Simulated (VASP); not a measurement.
Level of theory: PBE GGA, VASP's PBE PAW potentials (set 64) (plane waves; VASP 6.6.1).

VASP ran on this input.

KPOINTS:
```
Regular mesh
0
Gamma
  8 8 8
0 0 0
```

**POSCAR**
```
GaP
3.8725320
  0.0000000000   0.7009357185   0.7132245776
  0.6957590021   0.0000000000   0.7132245776
  0.6957590021   0.7009357185   0.0000000000
Ga P
1 1
Cartesian
  0.0000000000   0.0000000000   0.0000000000
  0.3698167824   0.3504678593   0.3566122888
```

**INCAR**
```
PREC  =  Accurate
EDIFF  =  1E-6
ISIF  =  2   # forces and stress, cell fixed
GGA  =  PE   # PBE
ISMEAR  =  0
LMAXMIX  =  4   # l cut-off of mixed one-centre charges
NELM  =  100
ENCUT  =  400   # plane-wave cut-off (eV)
LASPH  =  T
ALGO  =  Normal
SIGMA  =  0.05
LWAVE  =  F
SYSTEM  =  GaP
LREAL  =  F
LCHARG  =  F
```

POTCAR, in this order: Ga_d P (PBE.64 set). Program: vasp_std.

The run wrote:

File OUTCAR:
```
 ion  position               nearest neighbor table
   1  0.000  0.000  0.000-   2 2.31   2 2.31   2 2.41   2 2.41
   2  0.234  0.266  0.266-   1 2.31   1 2.31   1 2.41   1 2.41
  LATTYP: Found a face centered orthorhombic cell.
 ALAT       =     5.3886980000
 B/A-ratio  =     1.0074403873
 C/A-ratio  =     1.0251029098
 Subroutine PRICEL returns:
 Original cell was already a primitive cell.
 Subroutine GETGRP returns: Found  2 space group operations
The static configuration has the point symmetry C_2 .
The dynamic configuration has the point symmetry C_2 .
 Subroutine INISYM returns: Found  2 space group operations
 Subroutine IBZKPT returns following result:
 Found    150 irreducible k-points:

 Following reciprocal coordinates:
            Coordinates               Weight
  0.000000  0.000000  0.000000      1.000000
  0.125000  0.000000 -0.000000      4.000000
 -0.000000  0.000000  0.125000      4.000000
  0.250000  0.000000 -0.000000      4.000000
 -0.000000  0.000000  0.250000      4.000000
  0.375000  0.000000 -0.000000      4.000000
 -0.000000  0.000000  0.375000      4.000000
  0.500000  0.000000 -0.000000      2.000000
 -0.000000  0.000000  0.500000      2.000000
  0.125000  0.125000  0.000000      2.000000
  0.250000  0.125000 -0.000000      4.000000
 -0.125000 -0.125000  0.125000      4.000000
  0.375000  0.125000  0.000000      4.000000
 -0.125000 -0.125000  0.250000      4.000000
  0.500000  0.125000 -0.000000      4.000000
 -0.125000 -0.125000  0.375000      4.000000
 -0.375000  0.125000  0.000000      4.000000
 -0.125000 -0.125000  0.500000      4.000000
 -0.250000  0.125000  0.000000      4.000000
 -0.125000 -0.125000 -0.375000      4.000000
 -0.125000  0.125000  0.000000      4.000000
  0.250000  0.250000  0.000000      2.000000
  0.375000  0.250000  0.000000      4.000000
 -0.250000 -0.250000  0.125000      4.000000
  0.500000  0.250000 -0.000000      4.000000
 -0.250000 -0.250000  0.250000      4.000000
 -0.375000  0.250000  0.000000      4.000000
 -0.250000 -0.250000  0.375000      4.000000
 -0.250000  0.250000  0.000000      4.000000
  0.375000  0.375000  0.000000      2.000000
  0.500000  0.375000 -0.000000      4.000000
 -0.375000 -0.375000  0.125000      4.000000
 -0.375000  0.375000  0.000000      4.000000
  0.500000  0.500000  0.000000      1.000000
  0.125000  0.000000  0.125000      2.000000
  0.250000 -0.000000  0.125000      4.000000
  0.125000  0.000000  0.250000      4.000000
  0.375000  0.000000  0.125000      4.000000
  0.125000 -0.000000  0.375000      4.000000
  0.500000 -0.000000  0.125000      4.000000
   k-points           NKPTS =    150   k-points in BZ     NKDIM =    150   number of bands    NBANDS=     13
   number of dos      NEDOS =    301   number of ions     NIONS =      2
   total plane-waves  NPLWV =  21952
   dimension x,y,z NGX =    28 NGY =   28 NGZ =   28
   dimension x,y,z NGXF=    56 NGYF=   56 NGZF=   56
   ions per type =               1   1
   PREC   = accura    normal or accurate (medium, high low for compatibility)
   ISTART =      0    job   : 0-new  1-cont  2-samecut
   ICHARG =      2    charge: 1-file 2-atom 10-const
   ISPIN  =      1    spin polarized calculation?
   LNONCOLLINEAR =      F non collinear calculations
   LSORBIT =      F    spin-orbit coupling
   INIWAV =      1    electr: 0-lowe 1-rand  2-diag
   ENCUT  =  400.0 eV  29.40 Ry    5.42 a.u.   6.32  6.29  6.24*2*pi/ulx,y,z
   NELM   =    100;   NELMIN=  2; NELMDL= -5     # of ELM steps
   EDIFF  = 0.1E-05   stopping-criterion for ELM
   LREAL  =      F    real-space projection
...
```

File OSZICAR:
```
       N       E                     dE             d eps       ncg     rms          rms(c)
DAV:   1     0.709618161372E+02    0.70962E+02   -0.82145E+03  3953   0.171E+03
DAV:   2    -0.417638418721E+01   -0.75138E+02   -0.72260E+02  4290   0.290E+02
DAV:   3    -0.925739396867E+01   -0.50810E+01   -0.50609E+01  4815   0.690E+01
DAV:   4    -0.934659383334E+01   -0.89200E-01   -0.89154E-01  5008   0.985E+00
DAV:   5    -0.934837382424E+01   -0.17800E-02   -0.17799E-02  4878   0.111E+00    0.428E+00
DAV:   6    -0.910100119105E+01    0.24737E+00   -0.47792E-01  5799   0.130E+01    0.282E+00
DAV:   7    -0.907401776663E+01    0.26983E-01   -0.11936E-01  4899   0.260E+00    0.114E+00
DAV:   8    -0.907405792797E+01   -0.40161E-04   -0.14774E-02  4663   0.180E+00    0.175E-01
DAV:   9    -0.907442959798E+01   -0.37167E-03   -0.15308E-03  4977   0.673E-01    0.851E-02
DAV:  10    -0.907449334304E+01   -0.63745E-04   -0.13318E-04  5738   0.129E-01    0.394E-02
DAV:  11    -0.907456494767E+01   -0.71605E-04   -0.10601E-04  4270   0.103E-01    0.638E-03
DAV:  12    -0.907456427825E+01    0.66943E-06   -0.42239E-06  4945   0.329E-02
   1 F= -.90745643E+01 E0= -.90745643E+01  d E =-.192679E-10
```

### OUTCAR
```
------------------------ aborting loop because EDIFF is reached ----------------------------------------
  FORCE on cell =-STRESS in cart. coord.  units (eV):
  Direction    XX          YY          ZZ          XY          YZ          ZX
  --------------------------------------------------------------------------------------
  Total        0.8078447      0.7644378      0.4277588      0.0000000     -0.6670233      0.0000000
  in kB       32.0376103     30.3161731     16.9641144      0.0000000    -26.4528957      0.0000000
  external PRESSURE =      26.4392993 kB  Pullay stress =       0.0000000 kB
  volume of cell :       40.40
      direct lattice vectors                 reciprocal lattice vectors
     0.000000000  2.714396000  2.761985000    -0.185573584  0.184203042  0.181029224
     2.694349000  0.000000000  2.761985000     0.185573584 -0.184203042  0.181029224
     2.694349000  2.714396000  0.000000000     0.185573584  0.184203042 -0.181029224
  FREE ENERGIE OF THE ION-ELECTRON SYSTEM (eV)
  ---------------------------------------------------
  free  energy   TOTEN  =        -9.0745642782 eV

  energy  without entropy=       -9.0745642782  energy(sigma->0) =       -9.07456428
```
(Selected blocks of OUTCAR.)

**OUTCAR**
```
 val. band max:        4.8864279983   @ k =   0.0000   0.0000   0.0000

 cond. band min:       6.0833237108   @ k =   0.0000   0.5000   0.5000


 Fermi energy:         5.0792112865

 k-point     1 :       0.0000    0.0000    0.0000
  band No.  band energies     occupation
      1      -9.9090      2.00000
      2      -9.9005      2.00000
      3      -9.8863      2.00000
      4      -9.7976      2.00000
      5      -9.7938      2.00000
      6      -7.8322      2.00000
      7       4.3629      2.00000
      8       4.7478      2.00000
      9       4.8864      2.00000
     10       6.5101      0.00000
     11       8.4509      0.00000
     12       8.5267      0.00000
     13       8.7456      0.00000

 k-point     2 :       0.1250    0.0000   -0.0000
  band No.  band energies     occupation
      1      -9.9119      2.00000
      2      -9.9039      2.00000
      3      -9.8853      2.00000
      4      -9.7978      2.00000
      5      -9.7935      2.00000
      6      -7.6318      2.00000
      7       3.1748      2.00000
      8       4.1487      2.00000
      9       4.5938      2.00000
     10       7.0665      0.00000
     11       8.7911      0.00000
     12       9.0624      0.00000
     13       9.1762      0.00000

 k-point     3 :      -0.0000    0.0000    0.1250
  band No.  band energies     occupation
      1      -9.9217      2.00000
      2      -9.8941      2.00000
      3      -9.8817      2.00000
      4      -9.7981      2.00000
      5      -9.7938      2.00000
      6      -7.6286      2.00000
      7       2.8842      2.00000
      8       4.3957      2.00000
      9       4.6338      2.00000
     10       7.1897      0.00000
     11       8.7939      0.00000
     12       8.9106      0.00000
     13       9.2640      0.00000

 k-point     4 :       0.2500    0.0000   -0.0000
  band No.  band energies     occupation
      1      -9.9419      2.00000
      2      -9.8935      2.00000
      3      -9.8779      2.00000
...
```

The compound is GaP in the zinc blende structure. The cell was not relaxed at this level, atoms are displaced from their ideal sites.
